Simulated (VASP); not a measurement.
# A VASP 6.6.1 relaxation on LaAs

INCAR

```
SMASS = 0.4
NELM = 76
ISMEAR = -5
EDIFFG = -5E-3
LASPH = .TRUE.
GGA = CA
PREC = Accurate
ISIF = 3
POTIM = 0.1
NBANDS = 15
SIGMA = 0.5
NSW = 40
EDIFF = 1E-7
LREAL = .FALSE.
LWAVE = .FALSE.
IBRION = 3
ENCUT = 600
LCHARG = .FALSE.
```

KPOINTS

```
KPOINTS created by Atomic Simulation Environment
0
Gamma
6 6 6
0 0 0
```

POSCAR

```
La As
 1.0000000000000000
     0.0000000000000000    3.4041788220137272    3.4041788220137272
     3.4041788220137272    0.0000000000000000    3.4041788220137272
     3.4041788220137272    3.4041788220137272   -0.0000000000000000
 La  As
   1   1
Cartesian
 -0.0000000000000000 -0.0000000000000000 -0.0000000000000000
  1.7020894110068634  1.7020894110068634  1.7020894110068634
```

The recommended LDA PAW datasets give the neutral cell 16 valence electrons.

Command

```
mpirun -np 1 vasp_std
```

OSZICAR

```
N       E                     dE             d eps       ncg     rms          rms(c)
DAV:   1     0.145075222745E+03    0.14508E+03   -0.58936E+03   480   0.131E+03
DAV:   2     0.609734769158E+01   -0.13898E+03   -0.12563E+03   615   0.187E+02
DAV:   3    -0.125958651083E+02   -0.18693E+02   -0.18207E+02   632   0.115E+02
DAV:   4    -0.135966445140E+02   -0.10008E+01   -0.99590E+00   893   0.195E+01
DAV:   5    -0.136309754451E+02   -0.34331E-01   -0.34311E-01   624   0.369E+00    0.390E+00
DAV:   6    -0.129210665690E+02    0.70991E+00   -0.20835E+00   741   0.546E+00    0.212E+00
DAV:   7    -0.128276671741E+02    0.93399E-01   -0.28101E-01   872   0.256E+00    0.962E-01
DAV:   8    -0.128192408152E+02    0.84264E-02   -0.34495E-02   890   0.161E+00    0.239E-01
DAV:   9    -0.128190740611E+02    0.16675E-03   -0.10496E-02   936   0.946E-01    0.109E-01
DAV:  10    -0.128188306756E+02    0.24339E-03   -0.23693E-03   686   0.278E-01    0.568E-02
...
DAV:   3    -0.128618640635E+02    0.11035E-05   -0.46046E-06   832   0.210E-02    0.113E-03
DAV:   4    -0.128618640589E+02    0.46498E-08   -0.29812E-07   663   0.521E-03
  21 F= -.12861864E+02 E0= -.12861864E+02  d E =-.564638E-05
       N       E                     dE             d eps       ncg     rms          rms(c)
DAV:   1    -0.128619055936E+02   -0.41530E-04   -0.91386E-04   683   0.277E-01    0.278E-02
DAV:   2    -0.128618777506E+02    0.27843E-04   -0.78157E-05   851   0.119E-01    0.117E-02
DAV:   3    -0.128618714418E+02    0.63088E-05   -0.26915E-05   832   0.508E-02    0.279E-03
DAV:   4    -0.128618714388E+02    0.30191E-08   -0.20069E-06   830   0.130E-02    0.166E-03
DAV:   5    -0.128618714838E+02   -0.45006E-07   -0.19701E-07   535   0.396E-03
  22 F= -.12861871E+02 E0= -.12861871E+02  d E =-.742493E-05
```

Standard output (part)

```
POSCAR found type information on POSCAR LaAs
 POSCAR found :  2 types and       2 ions
 LDA part: xc-table for (Slater(with rela. corr.)+CA(PZ))
 , standard interpolation
 POSCAR, INCAR and KPOINTS ok, starting setup
 WAVECAR not read
 entering main loop
damped:  g(F)=  0.266E-50 g(S)=  0.252E-01 dE (1.order)=-0.420E-01
 bond charge predicted
damped:  g(F)=  0.430E-49 g(S)=  0.665E-02 dE (1.order)=-0.255E-01
 bond charge predicted
damped:  g(F)=  0.148E-50 g(S)=  0.255E-03 dE (1.order)= 0.290E-02
 bond charge predicted
damped:  g(F)=  0.249E-49 g(S)=  0.574E-02 dE (1.order)=-0.394E-03
 bond charge predicted
damped:  g(F)=  0.130E-50 g(S)=  0.544E-02 dE (1.order)=-0.933E-02
 bond charge predicted
damped:  g(F)=  0.771E-50 g(S)=  0.105E-02 dE (1.order)=-0.448E-02
 bond charge predicted
damped:  g(F)=  0.398E-49 g(S)=  0.138E-03 dE (1.order)= 0.853E-03
 bond charge predicted
damped:  g(F)=  0.689E-50 g(S)=  0.118E-02 dE (1.order)=-0.306E-03
 bond charge predicted
damped:  g(F)=  0.151E-49 g(S)=  0.989E-03 dE (1.order)=-0.184E-02
 bond charge predicted
damped:  g(F)=  0.342E-50 g(S)=  0.178E-03 dE (1.order)=-0.815E-03
 bond charge predicted
damped:  g(F)=  0.329E-52 g(S)=  0.367E-04 dE (1.order)= 0.186E-03
 bond charge predicted
damped:  g(F)=  0.800E-51 g(S)=  0.252E-03 dE (1.order)=-0.961E-04
 bond charge predicted
damped:  g(F)=  0.535E-50 g(S)=  0.187E-03 dE (1.order)=-0.368E-03
 bond charge predicted
damped:  g(F)=  0.281E-50 g(S)=  0.290E-04 dE (1.order)=-0.145E-03
...
```

From OUTCAR

```
k-points           NKPTS =     16   k-points in BZ     NKDIM =     16   number of bands    NBANDS=     15

   NELECT =      16.0000    total number of electrons

   dimension x,y,z NGX =    40 NGY =   40 NGZ =   40
   dimension x,y,z NGXF=    80 NGYF=   80 NGZF=   80

  energy-cutoff  :      600.00
  volume of cell :       74.01
      direct lattice vectors                 reciprocal lattice vectors
     0.000000000  3.332299575  3.332299575    -0.150046534  0.150046534  0.150046534
     3.332299575 -0.000000000  3.332299575     0.150046534 -0.150046534  0.150046534
     3.332299575  3.332299575 -0.000000000     0.150046534  0.150046534 -0.150046534

 k-points in reciprocal lattice and weights: KPOINTS created by Atomic Simulation Env
   0.00000000  0.00000000  0.00000000       0.005
   0.16666667  0.00000000  0.00000000       0.037
   0.33333333  0.00000000  0.00000000       0.037
   0.50000000  0.00000000  0.00000000       0.019
   0.16666667  0.16666667  0.00000000       0.028
   0.33333333  0.16666667  0.00000000       0.111
   0.50000000  0.16666667  0.00000000       0.111
  -0.33333333  0.16666667  0.00000000       0.111
   ...

 E-fermi :   3.5409

 k-point     1 :       0.0000    0.0000    0.0000
  band No.  band energies     occupation
      1     -28.3287      2.00000
      2     -12.0416      2.00000
      3     -12.0416      2.00000
      4     -12.0416      2.00000
      5      -5.6708      2.00000
      6       2.2148      2.00000
      7       2.2148      2.00000
      8       2.2148      2.00000
      9       4.9158      0.00000
     10       6.0898      0.00000
     11       6.0898      0.00000
     12       6.0898      0.00000
     13       6.2600      0.00000
     14       6.2600      0.00000
     15       6.2600      0.00000

 k-point     2 :       0.1667    0.0000    0.0000
  band No.  band energies     occupation
      1     -28.3247      2.00000
      2     -12.1334      2.00000
      3     -12.0515      2.00000
      4     -12.0515      2.00000
      5      -5.5121      2.00000
      6       2.0201      2.00000
      7       2.3318      2.00000
      8       2.3318      2.00000
      9       5.3872      0.00000
     10       5.9871      0.00000
     11       5.9871      0.00000
     12       6.0690      0.00000
     13       6.2096      0.00000
     14       6.2096      0.00000
     15       6.2617      0.00000

 k-point     3 :       0.3333    0.0000    0.0000
  band No.  band energies     occupation
      1     -28.3166      2.00000
      2     -12.3058      2.00000
      3     -12.0712      2.00000
      4     -12.0712      2.00000
      5      -5.2235      2.00000
      6       2.0434      2.00000
      7       2.5368      2.00000
      8       2.5368      2.00000
      9       5.7172      0.00000
     10       5.9232      0.00000
     11       5.9232      0.00000
     12       6.0379      0.00000
     13       6.2080      0.00000
     14       6.2080      0.00000
     15       6.2650      0.00000

 ...

  Total        0.0029231      0.0029231      0.0029231      0.0000000     -0.0000000     -0.0000000
  in kB        0.0632844      0.0632844      0.0632844      0.0000000     -0.0000000     -0.0000000
  external PRESSURE =       0.0632844 kB  Pullay stress =       0.0000000 kB

 POSITION                                       TOTAL-FORCE (eV/Angst)
 -----------------------------------------------------------------------------------
      0.00000      0.00000      0.00000        -0.000000      0.000000     -0.000000
      1.66615      1.66615      1.66615         0.000000     -0.000000      0.000000
 -----------------------------------------------------------------------------------
    total drift:                               -0.000000     -0.000000     -0.000000

  FREE ENERGIE OF THE ION-ELECTRON SYSTEM (eV)
  ---------------------------------------------------
  free  energy   TOTEN  =       -12.8618714838 eV

  energy  without entropy=      -12.8618714838  energy(sigma->0) =      -12.86187148
```

```tsv
ionic step	ΔE (meV/atom)	volume (Å³)	largest force (eV/Å)	pressure (GPa)	electronic steps
1	0.0	78.90	0.000	-2.68	14
2	-16.0	76.41	0.000	-1.42	10
3	-21.3	73.58	0.000	0.29	10
4	-17.1	71.98	0.000	1.40	10
5	-17.3	72.03	0.000	1.36	5
6	-20.7	73.13	0.000	0.59	8
7	-21.4	74.35	0.000	-0.21	8
16	-21.5	74.22	0.000	-0.13	6
17	-21.5	74.19	0.000	-0.11	4
18	-21.5	74.08	0.000	-0.03	6
19	-21.5	73.98	0.000	0.03	6
20	-21.5	73.94	0.000	0.06	5
21	-21.5	73.96	0.000	0.04	4
22	-21.5	74.01	0.000	0.01	5
```

It converged. Results: relaxed cell vector lengths 4.713, 4.713, 4.713 Å; relaxed cell volume 74.01 Å³.

On sound settings the LDA relaxation ends at 74.02 Å³.

The run took about 7.8 min on one core of a shared host (Intel Xeon Platinum 8488C) and held 0.23 GiB at most.
